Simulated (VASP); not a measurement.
# H20C7O11 in VASP: further runs, part 2 of 2

VASP 6.6.1.

### 3 Single point, PBE+D3(BJ)

INCAR

```
SYSTEM = H20C7O11
ALGO     = Normal         ! electronic algorithm
EDIFF    = 1E-6           ! SCF threshold, eV
ENCUT    = 520            ! plane-wave cutoff, eV
GGA      = PE             ! functional
GGA_COMPAT= .FALSE.      
ISIF     = 2              ! what is computed and relaxed
ISMEAR   = -1             ! smearing method
IVDW     = 12             ! dispersion correction
LASPH    = .TRUE.         ! aspherical terms in the spheres
LCHARG   = .TRUE.         ! write CHGCAR
LELF     = .TRUE.         ! ELF
LREAL    = Auto         
LVHAR    = .TRUE.       
LWAVE    = .FALSE.        ! write WAVECAR
NBANDS   = 82             ! bands
NELM     = 120            ! most SCF steps
PREC     = Accurate       ! precision mode
SIGMA    = 0.05           ! smearing width, eV
```

KPOINTS

```
k-points
0
G
  1 1 1
  0 0 0
```

POSCAR

```
H20C7O11
1.0
    7.4150410000      0.0000000000      0.0000000000
    0.0000000000      7.4150410000      0.0000000000
    0.0000000000      0.0000000000      7.4150410000
C O H
7 11 20
Direct
    0.4800378042      0.5132136154      0.9753958205
    0.2863504059      0.3708003772      0.5207658326
    0.9085721846      0.6540894379      0.6752895904
    0.4260529375      0.9369469434      0.6427476261
    0.6417091962      0.0064733290      0.1941324397
    0.9246341322      0.3995257747      0.2253257939
    0.1429931406      0.8651469358      0.1420221412
    0.4205101496      0.3226954510      0.9688955193
    0.4430723984      0.4104495174      0.4143739731
    0.9868185489      0.8006294234      0.5627750406
    0.2570316199      0.9948562658      0.6695579970
    0.4670911462      0.7877636820      0.5826265829
    0.6958019517     -0.1212265718      0.0766010599
    0.7235833221      0.0423733328      0.3351700955
    0.8275611693      0.3632616462      0.3683593928
    0.9675738813      0.2939430814      0.1013750295
    0.1924331909      1.0337636704      0.1656363060
    0.0047875662      0.7992942992      0.0762099630
    0.6077107328      0.5190665837      0.9024225220
    0.3225336178      0.3216165629      1.0557325307
    0.3852170204      0.6085333850      0.9155040410
    0.5159243219      0.5562342811      1.1158266016
    0.2247189193      0.2525407479      0.4781362638
    0.4798759710      0.5319458112      0.4437601896
    0.3175167878      0.3551834710      0.6705694547
    0.2042065580      0.4874281882      0.5065514810
    1.0071151326      0.5491540775      0.6856738891
    0.8905817244      0.8672103094      0.5106782282
    0.8731441943      0.7066043195      0.8112160135
    0.7760172870      0.5983783502      0.6132400347
    0.1549418270      0.9100286836      0.6367058523
    0.5259040375      1.0360293355      0.6747636325
    0.8301505009     -0.1595271017      0.0858929843
    0.5276572308      0.0820359591      0.1396351011
    0.7660375715      0.2401874784      0.3560735537
    0.9769602083      0.5362748500      0.2311383039
    0.0794466275      1.1174044756      0.1363714644
    0.2485084034      0.7674940705      0.1806193654
```

Potentials or basis: VASP PAW PBE potentials, release 64 (C, O, H).

Started as:

```console
$ cat potpaw_PBE.64/C/POTCAR potpaw_PBE.64/O/POTCAR potpaw_PBE.64/H/POTCAR > POTCAR
$ mpirun -np 1 vasp_gam > vasp.out
```

OUTCAR:

```text
SYSTEM = H20C7O11
   EDIFF = 1E-6
   ENCUT = 520
   GGA = PE
   ISIF = 2
   ISMEAR = -1
   IVDW = 12
   LASPH = .TRUE.
   LREAL = Auto
   NELM = 120
   PREC = Accurate
 IVDW          = 12

 ion  position               nearest neighbor table
   1  0.480  0.513  0.975-  19 1.09  21 1.09  22 1.12   8 1.48
   2  0.286  0.371  0.521-  23 1.04  26 1.06  25 1.14   9 1.44
   3  0.909  0.654  0.675-  27 1.07  29 1.11  30 1.16  10 1.49
   4  0.426  0.937  0.643-  32 1.07  12 1.23  11 1.34
   5  0.642  0.006  0.194-  34 1.09  14 1.24  13 1.35
   6  0.925  0.400  0.225-  36 1.09  16 1.25  15 1.31
   7  0.143  0.865  0.142-  38 1.10  18 1.24  17 1.31
   8  0.421  0.323  0.969-  20 0.97   1 1.48
   9  0.443  0.410  0.414-  24 0.97   2 1.44
  10  0.987  0.801  0.563-  28 0.95   3 1.49
  11  0.257  0.995  0.670-  31 1.01   4 1.34
  12  0.467  0.788  0.583-   4 1.23
  13  0.696  0.879  0.077-  33 1.04   5 1.35
  14  0.724  0.042  0.335-   5 1.24
  15  0.828  0.363  0.368-  35 1.02   6 1.31
  16  0.968  0.294  0.101-   6 1.25
  17  0.192  0.034  0.166-  37 1.06   7 1.31
[... 7 lines left out ...]
  25  0.318  0.355  0.671-   2 1.14
  26  0.204  0.487  0.507-   2 1.06
  27  0.007  0.549  0.686-   3 1.07
  28  0.891  0.867  0.511-  10 0.95
  29  0.873  0.707  0.811-   3 1.11
  30  0.776  0.598  0.613-   3 1.16
  31  0.155  0.910  0.637-  11 1.01
  32  0.526  0.036  0.675-   4 1.07
  33  0.830  0.840  0.086-  13 1.04  18 1.33
  34  0.528  0.082  0.140-   5 1.09
  35  0.766  0.240  0.356-  15 1.02
  36  0.977  0.536  0.231-   6 1.09
  37  0.079  0.117  0.136-  17 1.06
  38  0.249  0.767  0.181-   7 1.10

  LATTYP: Found a simple cubic cell.
 ALAT       =     7.4150410000

  Lattice vectors:

 A1 = (   7.4150410000,   0.0000000000,   0.0000000000)
 A2 = (   0.0000000000,   7.4150410000,   0.0000000000)
 A3 = (   0.0000000000,   0.0000000000,   7.4150410000)

Analysis of symmetry for initial positions (statically):
=====================================================================
 Subroutine PRICEL returns:
 Original cell was already a primitive cell.

 Routine SETGRP: Setting up the symmetry group for a
 simple cubic supercell.

 Subroutine GETGRP returns: Found  1 space group operations
 (whereof  1 operations were pure point group operations)
 out of a pool of 48 trial point group operations.

The static configuration has the point symmetry C_1 .

Analysis of symmetry for dynamics (positions and initial velocities):
=====================================================================
 Subroutine PRICEL returns:
 Original cell was already a primitive cell.

 Routine SETGRP: Setting up the symmetry group for a
 simple cubic supercell.

 Subroutine GETGRP returns: Found  1 space group operations
 (whereof  1 operations were pure point group operations)
 out of a pool of 48 trial point group operations.

The dynamic configuration has the point symmetry C_1 .

 Subroutine INISYM returns: Found  1 space group operations
 (whereof  1 operations are pure point group operations),
 and found     1 'primitive' translations

----------------------------------------------------------------------------------------

                                     Primitive cell

[... 112 lines left out ...]
 Subroutine IBZKPT returns following result:
 ===========================================

 Found      1 irreducible k-points:

 Following reciprocal coordinates:
            Coordinates               Weight
  0.000000  0.000000  0.000000      1.000000
   k-points           NKPTS =      1   k-points in BZ     NKDIM =      1   number of bands    NBANDS=     82
   number of dos      NEDOS =    301   number of ions     NIONS =     38
   total plane-waves  NPLWV = 175616
   dimension x,y,z NGX =    56 NGY =   56 NGZ =   56
   dimension x,y,z NGXF=   112 NGYF=  112 NGZF=  112
   ions per type =               7  11  20
   NGX,Y,Z   is equivalent  to a cutoff of  12.56, 12.56, 12.56 a.u.
   NGXF,Y,Z  is equivalent  to a cutoff of  25.11, 25.11, 25.11 a.u.
 SYSTEM =  H20C7O11
   PREC   = accura    normal or accurate (medium, high low for compatibility)
   ISTART =      0    job   : 0-new  1-cont  2-samecut
   ICHARG =      2    charge: 1-file 2-atom 10-const
   ISPIN  =      1    spin polarized calculation?
   LNONCOLLINEAR =      F non collinear calculations
   LSORBIT =      F    spin-orbit coupling
   LASPH  =      T    aspherical Exc in radial PAW
   ENCUT  =  520.0 eV  38.22 Ry    6.18 a.u.  13.79 13.79 13.79*2*pi/ulx,y,z
   NELM   =    120;   NELMIN=  2; NELMDL= -5     # of ELM steps
   EDIFF  = 0.1E-05   stopping-criterion for ELM
   LREAL  =      T    real-space projection
   EDIFFG = 0.1E-04   stopping-criterion for IOM
   NSW    =      0    number of steps for IOM
   IBRION =     -1    ionic relax: 0-MD 1-quasi-New 2-CG
   NFREE  =      0    steps in history (QN), initial steepest desc. (CG)
   ISIF   =      2    stress and relaxation
   ISYM   =      2    0-nonsym 1-usesym 2-fastsym
   POTIM  = 0.5000    time-step for ionic-motion
   TEBEG  =    0.0;   TEEND  =   0.0 temperature during run
   PSTRESS=    0.0 pullay stress
   NELECT =     114.0000    total number of electrons
   NUPDOWN=      -1.0000    fix difference up-down
   EMIN   =  10.00;   EMAX   =-10.00  energy-range for DOS
   EFERMI =   0.00;   METHOD = LEGACY
   ISMEAR =    -1;   SIGMA  =   0.05  broadening in eV -4-tet -1-fermi 0-gaus
   EFERMI_NEDOS =   21; number of points for ismear=-14 and -15
   IALGO  =     38    algorithm
   IMIX   =      4    mixing-type and parameters
     AMIX     =   0.40;   BMIX     =  1.00
     AMIX_MAG =   1.60;   BMIX_MAG =  1.00
  volume/ion in A,a.u.               =      10.73        72.40
  Fermi-wavevector in a.u.,A,eV,Ry     =   1.070524  2.022996 15.592558  1.146021
  Thomas-Fermi vector in A             =   2.206236
   LORBIT       =      0    0 simple, 1 ext, 2 COOP (PROOUT), +10 PAW based schemes
   GGA     = PE    functional components
   LHFCALC =     F    Hartree Fock is set to
   AEXX    =    0.0000 exact exchange contribution
   IVDW    =    12    specifies the selected vdW correction
   LEPSILON=     F    determine dielectric tensor
   LRPA    =     F    only Hartree local field effects (RPA)
 non-spin polarized calculation
  energy-cutoff  :      520.00
  volume of cell :      407.70
 maximum number of plane-waves:      5534
 NGX is ok and might be reduce to    54
   NGX = 27   NGY = 27   NGZ = 27

 number of electron     114.0000005 magnetization

 Free energy of the ion-electron system (eV)
  ---------------------------------------------------
  ext. energy  EPLUGINS =         0.00000000
  ---------------------------------------------------
  free energy    TOTEN  =      -211.29360121 eV

  energy without entropy =     -211.29360121  energy(sigma->0) =     -211.29360121

 E-fermi :  -0.6113     XC(G=0):  -7.1423

 val. band max:       -1.9115400802   @ k =   0.0000   0.0000   0.0000
 cond. band min:       1.4720201642   @ k =   0.0000   0.0000   0.0000
 fundamental gap:      3.3835602444
 Fermi energy:        -0.6112981674

 k-point     1 :       0.0000    0.0000    0.0000
  band No.  band energies     occupation
      1     -24.7822      2.00000
      2     -24.2180      2.00000
      3     -23.8039      2.00000
      4     -23.3695      2.00000
      5     -22.8661      2.00000
      6     -22.0771      2.00000
[... 61 lines left out ...]
     68       5.5947      0.00000
     69       6.0124      0.00000
 [bands above 69 left out]

------------------------ aborting loop because EDIFF is reached ----------------------------------------

 Edisp (eV)   -1.68955

 E8    (eV) :    -0.3804

  FORCE on cell =-STRESS in cart. coord.  units (eV):
  Direction    XX          YY          ZZ          XY          YZ          ZX
  --------------------------------------------------------------------------------------
  -------------------------------------------------------------------------------------
  Total       2.64787     0.97129    -3.09347    -0.94245    -0.35087     0.64719
  in kB      10.40559     3.81696   -12.15669    -3.70364    -1.37886     2.54333
  external pressure =        0.69 kB  Pullay stress =        0.00 kB

 VOLUME and BASIS-vectors are now :
 -----------------------------------------------------------------------------
  energy-cutoff  :      520.00
  volume of cell :      407.70
      direct lattice vectors                 reciprocal lattice vectors
     7.415041000  0.000000000  0.000000000     0.134861021  0.000000000  0.000000000
     0.000000000  7.415041000  0.000000000     0.000000000  0.134861021  0.000000000
     0.000000000  0.000000000  7.415041000     0.000000000  0.000000000  0.134861021

 POSITION                                       TOTAL-FORCE (eV/Angst)
 -----------------------------------------------------------------------------------
      3.55950      3.80550      7.23260         0.816287     -0.910099      0.732904
      2.12330      2.74950      3.86150         1.834321      1.734681      1.881858
      6.73710      4.85010      5.00730        -2.045343      0.832719     -0.503389
      3.15920      6.94750      4.76600        -1.453044     -1.255915     -0.630825
      4.75830      0.04800      1.43950         1.094842     -1.323282     -1.567144
      6.85620      2.96250      1.67080         0.464225     -0.524652      0.248195
[... 30 lines left out ...]
      0.58910      0.87056      1.01120         0.907626     -0.049086      0.111837
      1.84270      5.69100      1.33930         0.283775      0.303354      0.133323
 -----------------------------------------------------------------------------------
    total drift:                               -0.019416      0.009984      0.004140

  FREE ENERGIE OF THE ION-ELECTRON SYSTEM (eV)
  ---------------------------------------------------
  free  energy   TOTEN  =      -212.9831504335 eV

  energy  without entropy=     -212.9831504335  energy(sigma->0) =     -212.98315043
```

Wall time 3.1 min (1 thread of Intel Xeon 8259CL, shared host); peak memory 0.4 GiB.

Results:

```
Free energy                : -212.9832 eV
Pressure                   : 0.1 GPa
Largest force              : 3.149 eV/Å
Band gap on the k mesh     : 3.38 eV
Dispersion energy per atom : -0.044 eV
```

Forces in eV/Å, atoms in the order of the input:
```
C    0.816 -0.910  0.733
C    1.834  1.735  1.882
C   -2.045  0.833 -0.503
C   -1.453 -1.256 -0.631
C    1.095 -1.323 -1.567
C    0.464 -0.525  0.248
C    1.485 -0.699  0.107
O    0.218  1.583  0.212
O    0.194 -0.981 -0.379
O    0.513 -1.701  0.980
O    0.710  0.376  0.469
O    0.006 -0.012 -0.011
O   -1.741  1.097  0.676
O    0.024 -0.193  0.234
O   -0.150  0.211 -0.399
O   -0.138  0.097  0.256
O   -1.989  0.003 -0.281
O    0.584  0.149  0.119
H   -0.010 -0.017 -0.341
H   -0.207 -0.325  0.052
H   -0.285 -0.057 -0.184
H   -0.467 -0.313 -0.486
H   -0.804 -1.637 -0.887
H    0.055  0.416  0.288
H   -0.037  0.025 -1.016
H   -1.282  0.701 -0.006
H    0.514 -0.502  0.028
H   -1.148  0.843 -0.594
H    0.280 -0.085 -0.517
H    1.643  0.678  0.463
H    0.190 -0.362 -0.276
H    0.569  0.935  0.411
H   -0.356  0.414  0.331
H   -0.344  0.193  0.264
H    0.031 -0.142  0.313
H    0.041  0.494 -0.231
H    0.908 -0.049  0.112
H    0.284  0.303  0.133
```

Caveat: the k points lie up to 0.85 Å⁻¹ apart.
